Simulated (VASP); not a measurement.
OSZICAR of a VASP run on CuInS₂ (chalcopyrite):

OSZICAR:
```
       N       E                     dE             d eps       ncg     rms          rms(c)
DAV:   1     0.686446721036E+03    0.68645E+03   -0.27515E+04  6450   0.171E+03
DAV:   2     0.728201159821E+02   -0.61363E+03   -0.60026E+03  6470   0.443E+02
DAV:   3    -0.314036582483E+02   -0.10422E+03   -0.10240E+03  8700   0.204E+02
DAV:   4    -0.387423474538E+02   -0.73387E+01   -0.72599E+01  9948   0.566E+01
DAV:   5    -0.389393665401E+02   -0.19702E+00   -0.19649E+00 10052   0.101E+01    0.186E+01
DAV:   6    -0.389148735588E+02    0.24493E-01   -0.55028E+01  9184   0.113E+02    0.126E+01
DAV:   7    -0.359544437211E+02    0.29604E+01   -0.13384E+01  8470   0.912E+01    0.693E+00
DAV:   8    -0.363503197663E+02   -0.39588E+00   -0.63841E+00  9964   0.279E+01    0.458E+00
DAV:   9    -0.361602852143E+02    0.19003E+00   -0.17934E+00  9073   0.223E+01    0.125E+00
DAV:  10    -0.361736684885E+02   -0.13383E-01   -0.20966E-01  9260   0.920E+00    0.996E-01
DAV:  11    -0.361631029499E+02    0.10566E-01   -0.72669E-02  9300   0.498E+00    0.240E-01
DAV:  12    -0.361641043047E+02   -0.10014E-02   -0.99520E-03  9908   0.565E-01    0.927E-02
DAV:  13    -0.361641412446E+02   -0.36940E-04   -0.42532E-04 11052   0.200E-01    0.843E-02
DAV:  14    -0.361641011046E+02    0.40140E-04   -0.28868E-04 10164   0.334E-01    0.317E-02
DAV:  15    -0.361641032047E+02   -0.21002E-05   -0.42051E-05 10028   0.713E-02    0.222E-02
DAV:  16    -0.361641033580E+02   -0.15329E-06   -0.54552E-06  9548   0.359E-02    0.700E-03
DAV:  17    -0.361641037696E+02   -0.41154E-06   -0.11279E-06  6980   0.600E-03    0.453E-03
DAV:  18    -0.361641036158E+02    0.15383E-06   -0.35278E-07  5508   0.113E-02    0.269E-03
DAV:  19    -0.361641035228E+02    0.92917E-07   -0.93146E-08  3916   0.477E-03
   1 F= -.36164104E+02 E0= -.36164104E+02  d E =0.000000E+00
```

Problem. Which electronic solver shows in the log?

Solution. It is blocked Davidson (ALGO = Normal, or the opening steps of other solvers). The INCAR had ALGO = Normal.

Problem. Can the final energy be trusted as converged?

Solution. Self-consistency was reached. It stopped with EDIFF = 1E-7, NELM = 100 (PBEsol GGA, plane waves, VASP's PBE PAW potentials (set 64)).

The compound is CuInS2 in the chalcopyrite structure. It was relaxed first.
